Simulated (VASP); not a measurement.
# Bi2SbP (alpha-NaFeO2 type (invented)) (R-3m) in VASP: single point with PBE

Aim: the single point of Bi2SbP (alpha-NaFeO2 type (invented)) with PBE.

Program: VASP 6.6.1. These are calculated values, not measurements. Logs are shortened: lines on timing, memory, paths and dates and some standing lists are left out, and cuts for length are marked.

**1. The cell of the first run**

Symmetry: R-3m, No. 166, trigonal system. The conventional cell has a = 4.324 Å, b = 4.324 Å, c = 21.261 Å, α = 90.00°, β = 90.00°, γ = 120.00°. Within 3.9 Å of P (site symmetry -3m) lie 6 Bi at 2.96 Å. Within 4.4 Å of Sb (site symmetry -3m) lie 6 Bi at 3.17 Å and 6 Sb at 4.32 Å and 6 P at 4.33 Å. Within 4.1 Å of Bi (site symmetry 3m) lie 3 P at 2.96 Å and 3 Sb at 3.17 Å and 3 Bi at 4.05 Å.

**2. Single point, PBE**

Input file INCAR:

```
SYSTEM = Bi2SbP
  ALGO = Normal
  EDIFF = 1E-7
  ENCUT = 520
  GGA = PE
  ISIF = 2
  ISMEAR = 0
  LASPH = .True.
  LCHARG = .False.
  LREAL = .False.
  LWAVE = .False.
  NBANDS = 28
  NELM = 80
  PREC = Accurate
  SIGMA = 0.1
```

Input file KPOINTS:

```
k-points
0
Gamma
  12 12 12
  0 0 0
```

Input file POSCAR:

```
Bi2SbP
1.0
    2.1617604907      1.2480931674      7.0870602604
   -2.1617604907      1.2480931674      7.0870602604
    0.0000000000     -2.4961858364      7.0870603482
P Sb Bi
1 1 2
Direct
    1.0000000000      0.0000000000      0.0000000000
    0.5000000000      0.5000000000      0.5000000000
    0.2583021806      0.2583021806      0.2583021806
    0.7416978194      0.7416978194      0.7416978194
```

Potentials or basis: VASP PAW PBE potentials, release 64 (P, Sb, Bi_d).

The run is started by

```bash
> cat potpaw_PBE.64/P/POTCAR potpaw_PBE.64/Sb/POTCAR potpaw_PBE.64/Bi_d/POTCAR > POTCAR
> mpirun -np 1 vasp_std > vasp.out
```

OUTCAR:

```text
SYSTEM = Bi2SbP
   EDIFF = 1E-7
   ENCUT = 520
   GGA = PE
   ISIF = 2
   ISMEAR = 0
   LASPH = .True.
   LREAL = .False.
   NELM = 80
   PREC = Accurate

 ion  position               nearest neighbor table
   1  0.000  0.000  0.000-   4 2.96   4 2.96   3 2.96   3 2.96   4 2.96   3 2.96
   2  0.500  0.500  0.500-   3 3.17   3 3.17   4 3.17   4 3.17   3 3.17   4 3.17
   3  0.258  0.258  0.258-   1 2.96   1 2.96   1 2.96   2 3.17   2 3.17   2 3.17
   4  0.742  0.742  0.742-   1 2.96   1 2.96   1 2.96   2 3.17   2 3.17   2 3.17

  LATTYP: Found a trigonal (rhomboedric) cell.
 ALAT       =     7.5138118228
 COS(alpha) =     0.8344517792

  Lattice vectors:

 A1 = (   2.1617604907,   1.2480931674,   7.0870602604)
 A2 = (  -2.1617604907,   1.2480931674,   7.0870602604)
 A3 = (   0.0000000000,  -2.4961858364,   7.0870603482)

Analysis of symmetry for initial positions (statically):
=====================================================================
 Subroutine PRICEL returns:
 Original cell was already a primitive cell.

 Routine SETGRP: Setting up the symmetry group for a
 trigonal (rhombohedral) supercell.

 Subroutine GETGRP returns: Found 12 space group operations
 (whereof 12 operations were pure point group operations)
 out of a pool of 12 trial point group operations.

The static configuration has the point symmetry D_3d.

Analysis of symmetry for dynamics (positions and initial velocities):
=====================================================================
 Subroutine PRICEL returns:
 Original cell was already a primitive cell.

 Routine SETGRP: Setting up the symmetry group for a
 trigonal (rhombohedral) supercell.

 Subroutine GETGRP returns: Found 12 space group operations
 (whereof 12 operations were pure point group operations)
 out of a pool of 12 trial point group operations.

The dynamic configuration has the point symmetry D_3d.

 Subroutine INISYM returns: Found 12 space group operations
 (whereof 12 operations are pure point group operations),
 and found     1 'primitive' translations

----------------------------------------------------------------------------------------

                                     Primitive cell

  volume of cell :     114.7287

  direct lattice vectors                    reciprocal lattice vectors
     2.161760491  1.248093167  7.087060260     0.231292968  0.133537058  0.047034073
    -2.161760491  1.248093167  7.087060260    -0.231292968  0.133537058  0.047034073
[... 85 lines left out ...]
   LSORBIT =      F    spin-orbit coupling
   LASPH  =      T    aspherical Exc in radial PAW
   ENCUT  =  520.0 eV  38.22 Ry    6.18 a.u.  13.97 13.97 13.97*2*pi/ulx,y,z
   NELM   =     80;   NELMIN=  2; NELMDL= -5     # of ELM steps
   EDIFF  = 0.1E-06   stopping-criterion for ELM
   LREAL  =      F    real-space projection
   EDIFFG = 0.1E-05   stopping-criterion for IOM
   NSW    =      0    number of steps for IOM
   IBRION =     -1    ionic relax: 0-MD 1-quasi-New 2-CG
   NFREE  =      0    steps in history (QN), initial steepest desc. (CG)
   ISIF   =      2    stress and relaxation
   ISYM   =      2    0-nonsym 1-usesym 2-fastsym
   POTIM  = 0.5000    time-step for ionic-motion
   TEBEG  =    0.0;   TEEND  =   0.0 temperature during run
   PSTRESS=    0.0 pullay stress
   NELECT =      40.0000    total number of electrons
   NUPDOWN=      -1.0000    fix difference up-down
   EMIN   =  10.00;   EMAX   =-10.00  energy-range for DOS
   EFERMI =   0.00;   METHOD = LEGACY
   ISMEAR =     0;   SIGMA  =   0.10  broadening in eV -4-tet -1-fermi 0-gaus
   EFERMI_NEDOS =   21; number of points for ismear=-14 and -15
   IALGO  =     38    algorithm
   IMIX   =      4    mixing-type and parameters
     AMIX     =   0.40;   BMIX     =  1.00
     AMIX_MAG =   1.60;   BMIX_MAG =  1.00
  volume/ion in A,a.u.               =      28.68       193.56
  Fermi-wavevector in a.u.,A,eV,Ry     =   1.152226  2.177391 18.063420  1.327624
  Thomas-Fermi vector in A             =   2.288878
   LORBIT       =      0    0 simple, 1 ext, 2 COOP (PROOUT), +10 PAW based schemes
   GGA     = PE    functional components
   LHFCALC =     F    Hartree Fock is set to
   AEXX    =    0.0000 exact exchange contribution
   IVDW    =     0    specifies the selected vdW correction
   LEPSILON=     F    determine dielectric tensor
   LRPA    =     F    only Hartree local field effects (RPA)
 non-spin polarized calculation
 Gauss-broadening in eV      SIGMA  =   0.10
  energy-cutoff  :      520.00
  volume of cell :      114.73
 maximum number of plane-waves:      3110
   NGX = 27   NGY = 27   NGZ = 27

 number of electron      40.0000001 magnetization

 Free energy of the ion-electron system (eV)
  ---------------------------------------------------
  ext. energy  EPLUGINS =         0.00000000
  ---------------------------------------------------
  free energy    TOTEN  =       -16.85647088 eV

  energy without entropy =      -16.85328829  energy(sigma->0) =      -16.85487958

 E-fermi :   6.8872     XC(G=0):  -9.8581

 val. band max:        6.8839753855   @ k =   0.4167   0.3333   0.3333
 cond. band min:       6.8933513622   @ k =   0.5000   0.4167   0.4167
 fundamental gap:      0.0093759767
 Fermi energy:         6.8871711692

 k-point     1 :       0.0000    0.0000    0.0000
  band No.  band energies     occupation
      1     -16.1275      2.00000
      2     -16.1275      2.00000
      3     -16.1223      2.00000
      4     -16.1223      2.00000
      5     -16.1187      2.00000
      6     -16.1176      2.00000
[... 733 lines left out ...]
     27      12.3714      0.00000
     28      12.9107      0.00000

 [... further k-points ...]
[... 5 lines left out ...]
  --------------------------------------------------------------------------------------
  -------------------------------------------------------------------------------------
  Total       -0.0416672     -0.0416672     -0.0430503      0.0000000     -0.0000000      0.0000000
  in kB       -0.5818794     -0.5818794     -0.6011943      0.0000000     -0.0000000      0.0000000
  external PRESSURE =      -0.5883177 kB  Pullay stress =       0.0000000 kB

 VOLUME and BASIS-vectors are now :
 -----------------------------------------------------------------------------
  energy-cutoff  :      520.00
  volume of cell :      114.73
      direct lattice vectors                 reciprocal lattice vectors
     2.161760491  1.248093167  7.087060260     0.231292968  0.133537058  0.047034073
    -2.161760491  1.248093167  7.087060260    -0.231292968  0.133537058  0.047034073
     0.000000000 -2.496185836  7.087060348     0.000000000 -0.267074114  0.047034082

 POSITION                                       TOTAL-FORCE (eV/Angst)
 -----------------------------------------------------------------------------------
      0.00000      0.00000      0.00000         0.000000      0.000000      0.000000
      0.00000      0.00000     10.63059         0.000000      0.000000      0.000000
      0.00000      0.00000      5.49181         0.000000     -0.000000     -0.001266
      0.00000      0.00000     15.76937         0.000000      0.000000      0.001266
 -----------------------------------------------------------------------------------
    total drift:                                0.000000     -0.000000      0.000000

  FREE ENERGIE OF THE ION-ELECTRON SYSTEM (eV)
  ---------------------------------------------------
  free  energy   TOTEN  =       -16.8564708761 eV

  energy  without entropy=      -16.8532882892  energy(sigma->0) =      -16.85487958
```

Wall time 18 min (1 thread of Intel Xeon Platinum 8259CL at 2.50GHz (Skylake/Cascade Lake), shared host); peak memory 0.83 GiB.

What came out:

```
Free energy            : -16.8565 eV
Pressure               : -0.1 GPa
Band gap on the k mesh : zero (bands 20 and 21 overlap by 0.13 eV)
```

Levels at points of the mesh, in eV from the Fermi level:
```csv
k point,band 18,band 19,band 20,band 21,band 22,band 23
"(0.00, 0.00, 0.00)",-0.20,-0.20,-0.20,-0.12,-0.12,0.16
"(0.50, 0.00, 0.00)",-2.57,-2.27,-2.12,2.95,3.03,3.04
"(0.50, 0.50, 0.00)",-0.57,-0.44,-0.16,-0.10,-0.04,0.10
"(0.50, 0.50, 0.50)",-0.88,-0.88,-0.61,1.65,1.65,1.78
```

Caveat: spin-orbit coupling is left out, which moves the levels of the heavy elements.
